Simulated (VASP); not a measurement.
# Ag2ClF (R-3m) in VASP: single point with PBE+D3(BJ)

Aim: the single point of Ag2ClF with PBE+D3(BJ).

All numbers are computed with VASP 6.6.1; they aren't measurements. Logs are shortened: lines on timing, memory, paths and dates and some standing lists are left out, and cuts for length are marked.

**1. The crystal as given**

Symmetry: R-3m, No. 166, trigonal system. The conventional cell has a = 3.907 Å, b = 3.907 Å, c = 15.785 Å, α = 90.00°, β = 90.00°, γ = 120.00°. Ag (site symmetry 3m) is surrounded by 3 F at 2.51 Å and 3 Cl at 2.73 Å. Around Cl (site symmetry -3m) lie 6 Ag at 2.73 Å. F (site symmetry -3m) is surrounded by 6 Ag at 2.51 Å.

The cell comes from a database or a generator and needn't be the stable form of this composition.

**2. Single point, PBE+D3(BJ)**

Contents of INCAR:

```
SYSTEM = Ag2ClF
PREC = Accurate ; ENCUT = 520
EDIFF = 1E-6 ; ISMEAR = 0
SIGMA = 0.1 ; LREAL = .False.
LASPH = .True. ; NELM = 100
ALGO = Fast ; ISIF = 2
LWAVE = .False. ; LCHARG = .False.
GGA = PE ; IVDW = 12
NBANDS = 26
```

Contents of KPOINTS:

```
Automatic mesh
0
Gamma
  12 12 12
  0 0 0
```

Contents of POSCAR:

```
Ag2ClF
1.0
    1.9534172846      1.1278059951      5.2618294078
   -1.9534172846      1.1278059951      5.2618294078
    0.0000000000     -2.2556119902      5.2618294078
Ag Cl F
2 1 1
Direct
    0.2639198247      0.2639198247      0.2639198247
    0.7360801753      0.7360801753      0.7360801753
    0.5000000000      0.5000000000      0.5000000000
    0.0000000000      0.0000000000      0.0000000000
```

Potentials or basis: VASP PAW PBE potentials, release 64 (Ag, Cl, F).

Launch:

```console
> cat potpaw_PBE.64/Ag/POTCAR potpaw_PBE.64/Cl/POTCAR potpaw_PBE.64/F/POTCAR > POTCAR
> mpirun -np 1 vasp_std > vasp.out
```

OUTCAR:

```text
SYSTEM = Ag2ClF
   PREC = Accurate
   ENCUT = 520
   EDIFF = 1E-6
   ISMEAR = 0
   LREAL = .False.
   LASPH = .True.
   NELM = 100
   ISIF = 2
   GGA = PE
   IVDW = 12
 IVDW          = 12

 ion  position               nearest neighbor table
   1  0.264  0.264  0.264-   4 2.51   4 2.51   4 2.51   3 2.73   3 2.73   3 2.73   2 3.14   2 3.14
                             2 3.14
   2  0.736  0.736  0.736-   4 2.51   4 2.51   4 2.51   3 2.73   3 2.73   3 2.73   1 3.14   1 3.14
                             1 3.14
   3  0.500  0.500  0.500-   1 2.73   2 2.73   1 2.73   1 2.73   2 2.73   2 2.73
   4  0.000  0.000  0.000-   2 2.51   1 2.51   2 2.51   2 2.51   1 2.51   1 2.51

  LATTYP: Found a trigonal (rhomboedric) cell.
 ALAT       =     5.7249134637
 COS(alpha) =     0.7671468082

  Lattice vectors:

 A1 = (   1.9534172846,   1.1278059951,   5.2618294078)
 A2 = (  -1.9534172846,   1.1278059951,   5.2618294078)
 A3 = (   0.0000000000,  -2.2556119902,   5.2618294078)

Analysis of symmetry for initial positions (statically):
=====================================================================
 Subroutine PRICEL returns:
 Original cell was already a primitive cell.

 Routine SETGRP: Setting up the symmetry group for a
 trigonal (rhombohedral) supercell.

 Subroutine GETGRP returns: Found 12 space group operations
 (whereof 12 operations were pure point group operations)
 out of a pool of 12 trial point group operations.

The static configuration has the point symmetry D_3d.

Analysis of symmetry for dynamics (positions and initial velocities):
=====================================================================
 Subroutine PRICEL returns:
 Original cell was already a primitive cell.

 Routine SETGRP: Setting up the symmetry group for a
 trigonal (rhombohedral) supercell.

 Subroutine GETGRP returns: Found 12 space group operations
 (whereof 12 operations were pure point group operations)
 out of a pool of 12 trial point group operations.

The dynamic configuration has the point symmetry D_3d.

 Subroutine INISYM returns: Found 12 space group operations
 (whereof 12 operations are pure point group operations),
 and found     1 'primitive' translations

----------------------------------------------------------------------------------------

                                     Primitive cell

  volume of cell :      69.5533

  direct lattice vectors                    reciprocal lattice vectors
     1.953417285  1.127805995  5.261829408     0.255961695  0.147779554  0.063349323
    -1.953417285  1.127805995  5.261829408    -0.255961695  0.147779554  0.063349323
     0.000000000 -2.255611990  5.261829408     0.000000000 -0.295559107  0.063349323

  length of vectors
     5.724913464  5.724913464  5.724913464     0.302271935  0.302271935  0.302271935

  position of ions in fractional coordinates (direct lattice)
     0.263919825  0.263919825  0.263919825
     0.736080175  0.736080175  0.736080175
     0.500000000  0.500000000  0.500000000
     0.000000000  0.000000000  0.000000000

  ion indices of the primitive-cell ions
   primitive index   ion index
                 1           1
                 2           2
                 3           3
                 4           4

----------------------------------------------------------------------------------------

 KPOINTS: Automatic mesh

Automatic generation of k-mesh.
 Grid dimensions read from file:
 generate k-points for:   12   12   12

 Generating k-lattice:

  Cartesian coordinates                     Fractional coordinates (reciprocal lattice)
     0.021330141  0.012314963  0.005279110     0.083333333  0.000000000  0.000000000
    -0.021330141  0.012314963  0.005279110     0.000000000  0.083333333  0.000000000
     0.000000000 -0.024629926  0.005279110     0.000000000  0.000000000  0.083333333

  Length of vectors
     0.025189328  0.025189328  0.025189328

  Shift w.r.t. Gamma in fractional coordinates (k-lattice)
     0.000000000  0.000000000  0.000000000

 Subroutine IBZKPT returns following result:
 ===========================================

 Found    189 irreducible k-points:

 Following reciprocal coordinates:
            Coordinates               Weight
  0.000000  0.000000  0.000000      1.000000
  0.083333 -0.000000  0.000000      6.000000
  0.166667  0.000000  0.000000      6.000000
  0.250000  0.000000  0.000000      6.000000
  0.333333  0.000000  0.000000      6.000000
  0.416667  0.000000  0.000000      6.000000
[... 16 lines left out ...]
  0.500000  0.166667  0.000000     12.000000
 -0.416667  0.166667  0.000000     12.000000
 [... further k-points ...]
   k-points           NKPTS =    189   k-points in BZ     NKDIM =    189   number of bands    NBANDS=     26
   number of dos      NEDOS =    301   number of ions     NIONS =      4
   total plane-waves  NPLWV = 110592
   dimension x,y,z NGX =    48 NGY =   48 NGZ =   48
   dimension x,y,z NGXF=    96 NGYF=   96 NGZF=   96
   ions per type =               2   1   1
   NGX,Y,Z   is equivalent  to a cutoff of  13.94, 13.94, 13.94 a.u.
   NGXF,Y,Z  is equivalent  to a cutoff of  27.88, 27.88, 27.88 a.u.
 SYSTEM =  Ag2ClF
   PREC   = accura    normal or accurate (medium, high low for compatibility)
   ISTART =      0    job   : 0-new  1-cont  2-samecut
   ICHARG =      2    charge: 1-file 2-atom 10-const
   ISPIN  =      1    spin polarized calculation?
   LNONCOLLINEAR =      F non collinear calculations
   LSORBIT =      F    spin-orbit coupling
   LASPH  =      T    aspherical Exc in radial PAW
   ENCUT  =  520.0 eV  38.22 Ry    6.18 a.u.  10.64 10.64 10.64*2*pi/ulx,y,z
   NELM   =    100;   NELMIN=  2; NELMDL= -5     # of ELM steps
   EDIFF  = 0.1E-05   stopping-criterion for ELM
   LREAL  =      F    real-space projection
   EDIFFG = 0.1E-04   stopping-criterion for IOM
   NSW    =      0    number of steps for IOM
   IBRION =     -1    ionic relax: 0-MD 1-quasi-New 2-CG
   NFREE  =      0    steps in history (QN), initial steepest desc. (CG)
   ISIF   =      2    stress and relaxation
   ISYM   =      2    0-nonsym 1-usesym 2-fastsym
   POTIM  = 0.5000    time-step for ionic-motion
   TEBEG  =    0.0;   TEEND  =   0.0 temperature during run
   PSTRESS=    0.0 pullay stress
   NELECT =      36.0000    total number of electrons
   NUPDOWN=      -1.0000    fix difference up-down
   EMIN   =  10.00;   EMAX   =-10.00  energy-range for DOS
   EFERMI =   0.00;   METHOD = LEGACY
   ISMEAR =     0;   SIGMA  =   0.10  broadening in eV -4-tet -1-fermi 0-gaus
   EFERMI_NEDOS =   21; number of points for ismear=-14 and -15
   IALGO  =     68    algorithm
   IMIX   =      4    mixing-type and parameters
     AMIX     =   0.40;   BMIX     =  1.00
     AMIX_MAG =   1.60;   BMIX_MAG =  1.00
  volume/ion in A,a.u.               =      17.39       117.34
  Fermi-wavevector in a.u.,A,eV,Ry     =   1.314427  2.483907 23.507040  1.727719
  Thomas-Fermi vector in A             =   2.444681
   LORBIT       =      0    0 simple, 1 ext, 2 COOP (PROOUT), +10 PAW based schemes
   GGA     = PE    functional components
   LHFCALC =     F    Hartree Fock is set to
   AEXX    =    0.0000 exact exchange contribution
   IVDW    =    12    specifies the selected vdW correction
   LEPSILON=     F    determine dielectric tensor
   LRPA    =     F    only Hartree local field effects (RPA)
 non-spin polarized calculation
 RMM-DIIS sequential band-by-band and
 Gauss-broadening in eV      SIGMA  =   0.10
  energy-cutoff  :      520.00
  volume of cell :       69.55
 maximum number of plane-waves:      1898
 NGX is ok and might be reduce to    48
   NGX = 21   NGY = 21   NGZ = 21

 number of electron      36.0000001 magnetization

 Free energy of the ion-electron system (eV)
  ---------------------------------------------------
  ext. energy  EPLUGINS =         0.00000000
  ---------------------------------------------------
  free energy    TOTEN  =       -11.79364063 eV

  energy without entropy =      -11.79291909  energy(sigma->0) =      -11.79327986

 E-fermi :   4.0904     XC(G=0): -10.4996

 val. band max:        4.0343608311   @ k =   0.0833   0.0833   0.0833
 cond. band min:       4.1870502530   @ k =   0.0833  -0.0000   0.0000
 fundamental gap:      0.1526894219
 Fermi energy:         4.0904442865

 k-point     1 :       0.0000    0.0000    0.0000
  band No.  band energies     occupation
      1     -17.8849      2.00000
      2     -11.0686      2.00000
      3      -1.2170      2.00000
      4      -0.7980      2.00000
      5      -0.7980      2.00000
      6       1.1756      2.00000
[... 18 lines left out ...]
     25      15.9850      0.00000
     26      17.2012      0.00000

 k-point     2 :       0.0833   -0.0000    0.0000
  band No.  band energies     occupation
      1     -17.8826      2.00000
      2     -11.0546      2.00000
      3      -1.1605      2.00000
      4      -0.7745      2.00000
      5      -0.7541      2.00000
      6       0.7679      2.00000
[... 18 lines left out ...]
     25      15.7251      0.00000
     26      17.4408      0.00000

 k-point     3 :       0.1667    0.0000    0.0000
  band No.  band energies     occupation
      1     -17.8763      2.00000
      2     -11.0154      2.00000
      3      -1.0257      2.00000
      4      -0.7081      2.00000
      5      -0.6173      2.00000
      6       0.1981      2.00000
[... 18 lines left out ...]
     25      15.2733      0.00000
     26      16.4756      0.00000

 k-point     4 :       0.2500    0.0000    0.0000
  band No.  band energies     occupation
      1     -17.8676      2.00000
      2     -10.9599      2.00000
      3      -0.8922      2.00000
      4      -0.6109      2.00000
      5      -0.4062      2.00000
      6      -0.2561      2.00000
[... 18 lines left out ...]
     25      15.1073      0.00000
     26      15.3478      0.00000
[... 496 lines left out ...]
      1     -17.8559      2.00000
      2     -10.8787      2.00000
      3      -0.8942      2.00000
      4      -0.6415      2.00000
      5      -0.4561      2.00000
      6      -0.0541      2.00000
[... 18 lines left out ...]
     25      15.1993      0.00000
     26      16.4547      0.00000

 k-point    23 :       0.5000    0.1667    0.0000
  band No.  band energies     occupation
      1     -17.8507      2.00000
      2     -10.8403      2.00000
      3      -0.8358      2.00000
      4      -0.7438      2.00000
      5      -0.3500      2.00000
      6      -0.1484      2.00000
[... 18 lines left out ...]
     25      15.6193      0.00000
     26      16.2858      0.00000

 k-point    24 :      -0.4167    0.1667    0.0000
  band No.  band energies     occupation
      1     -17.8489      2.00000
      2     -10.8264      2.00000
      3      -0.8759      2.00000
      4      -0.6705      2.00000
      5      -0.2851      2.00000
      6      -0.1580      2.00000
[... 18 lines left out ...]
     25      15.6112      0.00000
     26      16.1751      0.00000

 [... further k-points ...]

------------------------ aborting loop because EDIFF is reached ----------------------------------------

 Edisp (eV)   -1.20062

 E8    (eV) :    -0.4817

  FORCE on cell =-STRESS in cart. coord.  units (eV):
  Direction    XX          YY          ZZ          XY          YZ          ZX
  --------------------------------------------------------------------------------------
  -------------------------------------------------------------------------------------
  Total      -0.09471    -0.09471    -0.10314     0.00000     0.00000    -0.00000
  in kB      -2.18173    -2.18173    -2.37597     0.00000     0.00000    -0.00000
  external pressure =       -2.25 kB  Pullay stress =        0.00 kB

 VOLUME and BASIS-vectors are now :
 -----------------------------------------------------------------------------
  energy-cutoff  :      520.00
  volume of cell :       69.55
      direct lattice vectors                 reciprocal lattice vectors
     1.953417285  1.127805995  5.261829408     0.255961695  0.147779554  0.063349323
    -1.953417285  1.127805995  5.261829408    -0.255961695  0.147779554  0.063349323
     0.000000000 -2.255611990  5.261829408     0.000000000 -0.295559107  0.063349323

 POSITION                                       TOTAL-FORCE (eV/Angst)
 -----------------------------------------------------------------------------------
      0.00000      0.00000      4.16610         0.000000      0.000000      0.000428
      0.00000      0.00000     11.61938         0.000000     -0.000000     -0.000428
      0.00000      0.00000      7.89274        -0.000000     -0.000000     -0.000000
      0.00000      0.00000      0.00000         0.000000     -0.000000     -0.000000
 -----------------------------------------------------------------------------------
    total drift:                                0.000000      0.000000      0.000000

  FREE ENERGIE OF THE ION-ELECTRON SYSTEM (eV)
  ---------------------------------------------------
  free  energy   TOTEN  =       -12.9942609924 eV

  energy  without entropy=      -12.9935394497  energy(sigma->0) =      -12.99390022
```

It took 8.8 min on 1 thread of Intel Xeon Platinum 8488C (Sapphire Rapids), shared host; peak memory 0.56 GiB.

Results:

```
Free energy                : -12.9943 eV
Pressure                   : -0.2 GPa
Band gap on the k mesh     : none (metal or under the smearing width)
Dispersion energy per atom : -0.300 eV
```

Caveat: pairwise dispersion overbinds metals, which lowers pressure and volume.
